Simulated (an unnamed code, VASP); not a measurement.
# Ru (Ru(10-10)): VASP beside the unnamed code, part 2 of 2

Aim: how closely do two programs agree when they are given the same cell, functional and k mesh?

VASP 6.6.1 and the unnamed code.

So far: The starting structure; VASP: single point, PBEsol.

## (3) the unnamed code: single point, PBEsol

Level of this step: the unnamed code beside VASP: Kohn-Sham DFT, plane waves, PBEsol (unnamed code).

The unnamed code runs on its default PAW (the set named soft_2) files.

The same cell, functional, mesh and smearing now go to the unnamed code, which takes its cutoff from its data sets.

The input, input.yaml:

```yaml
crystal:
  lattice:
    - [2.6867522658, 0.0, 0.0]
    - [0.0, 4.2307981876, 0.0]
    - [0.0, 0.0, 27.4095771512]
  atoms:
    - { symbol: Ru, position: [0.0, 0.0, 0.2775725565] }
    - { symbol: Ru, position: [0.5, 0.0, 0.3580062724] }
    - { symbol: Ru, position: [0.5, 0.5, 0.3023681707] }
    - { symbol: Ru, position: [0.0, 0.0, 0.4436096307] }
    - { symbol: Ru, position: [0.0, 0.5, 0.3866001492] }
    - { symbol: Ru, position: [0.5, 0.0, 0.5280636997] }
    - { symbol: Ru, position: [0.5, 0.5, 0.4719363003] }
    - { symbol: Ru, position: [0.0, 0.0, 0.6133998508] }
    - { symbol: Ru, position: [0.0, 0.5, 0.5563903693] }
    - { symbol: Ru, position: [0.5, 0.0, 0.6976318293] }
    - { symbol: Ru, position: [0.5, 0.5, 0.6419937276] }
    - { symbol: Ru, position: [0.0, 0.5, 0.7224274435] }
hamiltonian:
  xc: pbesol
  pseudopotentials: { kind: paw }
kpoints:
  mp_grid: { grid: [11, 7, 1] }
scf:
  occupations: { method: methfessel_paxton, width: 0.15 }
  n_extra_bands: 7
efield:
  axis: 3
  dipole_correction: true
  ramp_width: 0.04
output:
  forces: true
  eigenvalues: true
```

Launch:

```console
dft run input.yaml --threads 4 --pin off --max-ram 9216MiB --backend cpu --events-out ev --progress --plain --runs-dir out
```

Numbers of over 12 decimals in the logs are rounded to 6 here.

What it wrote:

```text
scf.n_extra_bands = 7 over 96 filled bands (N_el = 192.0): the run solves 103 bands
Engine: dft, aarch64-unknown-linux-gnu
Pseudopotentials: kind: paw
Pseudopotential: Ru, paw, valence charge 16, recommended cutoff 420 eV (normal), Ru.paw
Functional definition: PBEsol
  exchange = pbesol_x
  correlation = pbesol_c
Crystal: 12 atoms, lattice volume = 311.568 Å³
Basis set: ecut = 420 eV, 6149 PW (Γ), exchange–correlation on 36×60×384 points (8 copies of the dense FFT grid, shifted against one another)
Bands: 103, of which v1, the nominal top of the filled ones, is band 96 counted from 1 (95 counted from 0)
Symmetry: 4 space group operations
k-points: 24 of 77
Non-local potential: Ru, projectors of the file, l = 0: 3, l = 1: 2, l = 2: 2, l = 3: 1
PAW form: soft (Blöchl's): semilocal exchange-correlation on the pseudo side does not see the compensation charge
PAW frozen core: Ru, regenerated for the run's functional, and the local potential with it (the file was generated under x = pbe(κ = 0.804, μ = 0.219515), c = pbe(β = 0.066725))
PAW one-centre angular grid: Ru, 590 points (default); XC on 64 Gauss nodes
Initial density: superposition of atomic densities (neutral atoms: chi_scale 0, normalization atom), corrected by the library's trained network
Initial wavefunctions: pseudopotential atomic-orbital guess
Functional: x = pbesol(κ = 0.804, μ = 0.123457), c = pbesol(β = 0.046)
SCF iter   1: F=—  HF=-69793.264367 eV  |F-HF|=—  |Δ(HF+E_count)|=         —  Δρ=1.41e-2  dr2=6.83e0  ethr=1.77e-3  p=0.000 e·Å  D=1.66e-13 V/Å  ΔV_dip=-0.00 eV  dr2_dipole=3.52e-7  V_vac-E_F(+/−)=4.49/4.49 eV  ⟨swp⟩=6.9  Hψ=10982  notcnv=0
efield: sawtooth ramp at fractional position 0.9800 (placed from the atoms, in the widest stretch of the axis that holds none; the zero of the levels goes with the place), width 0.0400; the density the first Hamiltonian is built on has a dipole p = 0.000 e·Å; the dipole correction subtracts the counter field D = 1.66e-13 V/Å, which shifts the + side's vacuum level by -0.00 eV against the − side's; the planar-averaged density in the ramp window peaks in size at 2.4e-5 e/Å³
preconditioner: auto → LDOS  [metal: Δε(μ)=0.007 eV  Ē_g=3.891 eV  σ=0.150 eV  W_gap=0.04  n_scr=72 (ndim 8)  ℏωp=20.6 eV  f_vac=0.448  D(μ)=17.10/eV (n_scr^D=184)  β→1.0]
SCF iter   2: F=—  HF=-69793.182104 eV  |F-HF|=—  |Δ(HF+E_count)|=   8.23e-2  S|Δr|=    0.00e0  Δρ=7.63e-3  dr2=2.01e-1  ethr=1.77e-3  p=-0.000 e·Å  D=-2.57e-5 V/Å  ΔV_dip=0.00 eV  dr2_dipole=1.29e-4  V_vac-E_F(+/−)=4.80/4.80 eV  ⟨swp⟩=2.2  Hψ=3503  notcnv=0  defer=10
SCF iter   3: F=—  HF=-69793.153150 eV  |F-HF|=—  |Δ(HF+E_count)|=   2.90e-2  S|Δr|=    0.00e0  Δρ=3.43e-3  dr2=7.44e-2  ethr=1.05e-4  p=0.000 e·Å  D=1.65e-5 V/Å  ΔV_dip=-0.00 eV  dr2_dipole=1.98e-4  V_vac-E_F(+/−)=4.87/4.87 eV  ⟨swp⟩=2.9  Hψ=5296  notcnv=0  defer=10
SCF iter   4: F=—  HF=-69793.143186 eV  |F-HF|=—  |Δ(HF+E_count)|=   9.96e-3  S|Δr|=    0.00e0  Δρ=6.22e-4  dr2=2.43e-3  ethr=3.88e-5  p=-0.000 e·Å  D=-3.84e-5 V/Å  ΔV_dip=0.00 eV  dr2_dipole=1.11e-5  V_vac-E_F(+/−)=4.88/4.88 eV  ⟨swp⟩=2.5  Hψ=4185  notcnv=0  defer=10
SCF iter   5: F=—  HF=-69793.143041 eV  |F-HF|=—  |Δ(HF+E_count)|=   1.45e-4  S|Δr|=    0.00e0  Δρ=2.34e-4  dr2=2.60e-4  ethr=1.27e-6  p=-0.000 e·Å  D=-4.01e-6 V/Å  ΔV_dip=0.00 eV  dr2_dipole=7.31e-7  V_vac-E_F(+/−)=4.89/4.89 eV  ⟨swp⟩=2.8  Hψ=5235  notcnv=0  defer=10
SCF iter   6: F=—  HF=-69793.143140 eV  |F-HF|=—  |Δ(HF+E_count)|=   9.98e-5  S|Δr|=    0.00e0  Δρ=9.53e-5  dr2=5.03e-5  ethr=1.35e-7  p=-0.000 e·Å  D=-1.27e-5 V/Å  ΔV_dip=0.00 eV  dr2_dipole=5.55e-7  V_vac-E_F(+/−)=4.91/4.91 eV  ⟨swp⟩=2.3  Hψ=3722  notcnv=0  defer=10
SCF iter   7: F=—  HF=-69793.143619 eV  |F-HF|=—  |Δ(HF+E_count)|=   4.79e-4  S|Δr|=    0.00e0  Δρ=4.24e-5  dr2=9.01e-6  ethr=2.62e-8  p=0.000 e·Å  D=2.69e-8 V/Å  ΔV_dip=-0.00 eV  dr2_dipole=6.48e-11  V_vac-E_F(+/−)=4.91/4.91 eV  ⟨swp⟩=2.3  Hψ=3976  notcnv=0  defer=3
SCF iter   8: F=—  HF=-69793.143630 eV  |F-HF|=—  |Δ(HF+E_count)|=   1.04e-5  S|Δr|=    0.00e0  Δρ=1.85e-5  dr2=2.16e-6  ethr=4.69e-9  p=-0.000 e·Å  D=-3.07e-6 V/Å  ΔV_dip=0.00 eV  dr2_dipole=6.83e-8  V_vac-E_F(+/−)=4.92/4.92 eV  ⟨swp⟩=3.0  Hψ=4511  notcnv=0  defer=3
SCF iter   9: F=—  HF=-69793.143632 eV  |F-HF|=—  |Δ(HF+E_count)|=   2.44e-6  S|Δr|=    0.00e0  Δρ=6.20e-6  dr2=2.62e-7  ethr=1.12e-9  p=-0.000 e·Å  D=-5.93e-7 V/Å  ΔV_dip=0.00 eV  dr2_dipole=8.62e-11  V_vac-E_F(+/−)=4.92/4.92 eV  ⟨swp⟩=2.9  Hψ=4209  notcnv=0  defer=3
SCF iter  10: F=-69793.143632 eV  HF=-69793.143632 eV  |F-HF|=6.43e-8  |Δ(HF+E_count)|=   7.91e-8  S|Δr|=    0.00e0  Δρ=1.84e-6  dr2=1.79e-8  ethr=5.21e-11  p=-0.000 e·Å  D=-3.35e-7 V/Å  ΔV_dip=0.00 eV  dr2_dipole=8.43e-10  V_vac-E_F(+/−)=4.92/4.92 eV  ⟨swp⟩=7.8  Hψ=10614  notcnv=0
SCF 1 converged in 10 iterations: F = -69793.143632 eV  dr2 = 1.79e-8
  greatest PAW one-centre occupation: 0.999 electrons in one spin orbital (limit 2), on the Ru atom at site 11 (counted from 0), in its partial waves of l = 0
SCF converged after 10 iterations
Stability not checked: this state was not tested for a lower state beside it, because cold or Methfessel-Paxton smearing, or corrected tetrahedra, fill the levels in a way that the test cannot read (fill_not_monotonic; see scf.lower_state_search)
Free energy (F): -69793.143632 eV
Harris-Foulkes:  -69793.143632 eV  (|F-HF|=6.43e-8)
Internal energy: -69793.129774 eV  (E = F + TS)
E sigma→0 (E₀):  -69793.140168 eV
Entropy (-TS):   -0.013858 eV (-1.155 meV/atom)
Fermi energy:    9.950971 eV
Step filling:    the computed levels leave a gap of 0.0024 eV = 0.0 smearing widths at the electron count; against every level under it full and every level over it empty, smearing changes F+E_penalty+E_count by -8.811 meV and its σ→0 estimate by -5.347 meV
Dipole field:    D = 0.000031 V/Å  (p = 0.000053 e·Å, saw-weighted, corrected)
Work function:   Φ+ = 4.9194 eV   Φ− = 4.9203 eV
Levels:          The Fermi level and band energies are counted from a zero that moves with the ramp; work functions are not
--- Per-component energies (eV) ---
  E_band       = -3243.642905
  E_kinetic    = 6177.021165
  E_local      = -345799.479261  (includes V_loc(G=0)·N_el)
  E_nonlocal   = 4142.308609
  E_hartree    = 168885.893243
  E_xc         = -2273.002173
  E_vxc        = -2863.190882  (∫ρ·V_xc dr)
  E_paw        = -40795.315909  (= ΣΔE_a)
  E_vpaw       = -2672.141787  (= ΣTr[D̂ρ^β])
  E_aug_tail   = -0.002562  (compensation charges beyond the density's cutoff)
  E_efield     = 0.000000  (sawtooth field / dipole correction)
  E_vefield    = 0.000000  (∫n·V_field dr)
  E_ewald      = 139866.407561
  E_core_change = 3.039552  (= ΣΔE_core)
  E_smearing   = -0.013858  (= −TS)
  E_closure    = 0.000000  (closes the sum)
  Σ components = -69793.143632   (vs F -69793.143632, Δ=0.00e0)
--- Forces (eV/Å), atoms counted from 1 ---
  atom   1  Ru     0.00000000     0.00000000    -0.15330859
  atom   2  Ru     0.00000000     0.00000000     0.04373446
  atom   3  Ru     0.00000000     0.00000000    -0.05391880
  atom   4  Ru     0.00000000     0.00000000     0.00639822
  atom   5  Ru     0.00000000     0.00000000    -0.00276205
  atom   6  Ru     0.00000000     0.00000000     0.02102792
  atom   7  Ru     0.00000000     0.00000000    -0.02102743
  atom   8  Ru     0.00000000     0.00000000     0.00276155
  atom   9  Ru     0.00000000     0.00000000    -0.00639886
  atom  10  Ru     0.00000000     0.00000000     0.05391298
  atom  11  Ru     0.00000000     0.00000000    -0.04373720
  atom  12  Ru     0.00000000     0.00000000     0.15331003
  max |Σ_I F_I| component: 7.77e-6 eV/Å
--- Band table (eV; the first three rows and the last of 24) ---
  k-point 0: bands = [... 92 lower, 8.6882, 8.7614, 8.9124, 8.9151, 8.9997, 9.1248, 9.3240, 9.8637, ... 3 higher]
  k-point 1: bands = [... 92 lower, 8.9713, 9.0619, 9.0810, 9.1172, 9.3970, 9.7439, 9.7829, 9.8327, ... 3 higher]
  k-point 2: bands = [... 92 lower, 9.3881, 9.4482, 9.5753, 9.7053, 9.7948, 9.8499, 9.8981, 9.9009, ... 3 higher]
  k-point 23: bands = [... 92 lower, 10.0818, 10.2148, 10.4120, 10.6517, 10.8182, 11.0809, 11.2775, 11.3078, ... 3 higher]
```

Elapsed: 60 s, on 4 threads of Arm Neoverse N1, shared host; peak memory 1.2 GiB; 3.9 min of CPU time.

## (4) Differences

Known differences besides the PAW data sets themselves: the data sets hold 192 valence electrons in the unnamed code (default PAW (the set named soft_2) files) and 96 in VASP; the cutoff is 420 eV in the unnamed code and 320 eV in VASP (PREC = Normal); the unnamed code makes its cores anew for this functional, VASP keeps those of its PBE data sets. Total energies have different zeros and are not compared.

Compared:

| quantity | unnamed code | VASP | difference |
| --- | --- | --- | --- |
| work function, lower of the two faces (eV) | 4.92 | 4.92 | 0.00 |
| work function, higher of the two faces (eV) | 4.92 | 4.92 | +0.01 |

At this near-relaxed geometry the largest component of a force difference is 151 meV/Å.

## (5) Looking for the cause

The difference is large enough to ask for its cause, so further runs change the set-up of one program at a time, as the table lists.

| run | r.m.s. force difference (meV/Å) |
| --- | --- |
| as above | 39 |
| cores kept as stored, as VASP does, whose cores stay as stored | 41 |
| unnamed code's larger PAW set (cutoff 840 eV) | 40 |
| norm-conserving potentials (cutoff 1143 eV) | 49 |

Wall times of the further runs, in the table's order: the unnamed code 60 s, the unnamed code 3.4 min and the unnamed code 3.7 min, on 4 threads of Arm Neoverse N1, shared host.

## (6) Summary of results

| Property | Result |
| --- | --- |
| r.m.s. force difference (single point, PBEsol) | 39 meV/Å |

**Reading.** The r.m.s. force difference is 39 meV/Å (single point, PBEsol), beyond the 12 meV/Å picked in this series as the mark of a large difference. For single point, PBEsol: no further run halves the r.m.s. force difference; only the unnamed code's side was varied, and the unnamed code's runs with other potentials lie closer to each other than to VASP, which for this quantity points to VASP's side; this was not tested here. How closely two codes agree says nothing of how well the functional describes the real material.

[Lines on the potential files, build, host, timing and source positions are cut from VASP's logs without a mark.]

[Logs are printed without paths, hosts, clocks, repeated set-up lines and the standing remarks that a program may print on its own settings, such as how far it seeks lower states.]

[Hosts, paths, dates, database ids (printed as entryN), source tags and the programs' standing remarks are cut or masked in the printed files.]
